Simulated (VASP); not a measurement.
Calculation: PBE GGA, VASP's PBE PAW potentials (set 64) (plane waves; VASP).

The input files of a VASP run:

KPOINTS:
```
K-points
0
G
 5 5 5
0 0 0
```

POSCAR:
```
SrCl2
3.55980
  0.0000000000   1.0000000000   1.0000000000
  1.0000000000   0.0000000000   1.0000000000
  1.0000000000   1.0000000000   0.0000000000
Sr Cl
1 2
Cartesian
  0.0000000000   0.0000000000   0.0000000000
  0.5000000000   0.5000000000   0.5000000000
  1.5000000000   1.5000000000   1.5000000000
```

INCAR:
```
! general
SYSTEM   =  SrCl2
PREC     =  Accurate
ENCUT    =  400
LREAL    =  .False.
LASPH    =  .True.

! electronic loop
EDIFF    =  1E-6
NELM     =  100
ALGO     =  Normal
LMAXMIX  =  4

! smearing
ISMEAR   =  1
SIGMA    =  0.5

! functional
GGA      =  PE

! ions
ISIF     =  2

! output
LWAVE    =  .False.
LCHARG   =  .False.
```

POTCAR, in this order: Sr_sv Cl (PBE.64 set). Program: vasp_std.

Question: Predict the energy per atom (σ→0), pressure.

Answer: 
- energy per atom (σ→0) = -410.6 kJ/mol of atoms
- pressure = -1.10 GPa

File OSZICAR:
```
...
DAV:   8    -0.127372291778E+02   -0.78569E-02   -0.59722E-02   400   0.147E+00    0.319E-01
DAV:   9    -0.127387274602E+02   -0.14983E-02   -0.31259E-03   440   0.322E-01    0.116E-01
DAV:  10    -0.127400652687E+02   -0.13378E-02   -0.11627E-03   376   0.222E-01    0.296E-02
DAV:  11    -0.127401467182E+02   -0.81450E-04   -0.89591E-05   488   0.558E-02    0.361E-02
DAV:  12    -0.127401589253E+02   -0.12207E-04   -0.12916E-05   408   0.209E-02    0.114E-02
DAV:  13    -0.127401618219E+02   -0.28966E-05   -0.85483E-06   424   0.154E-02    0.315E-03
DAV:  14    -0.127401616742E+02    0.14764E-06   -0.34700E-07   344   0.404E-03
   1 F= -.12740162E+02 E0= -.12766502E+02  d E =0.790212E-01
```

The compound is SrCl2 in the fluorite structure. The cell was not relaxed at this level. The run is one of a series of settings (ISMEAR = 1, SIGMA = 0.5 against the base run), some of them coarse on purpose.
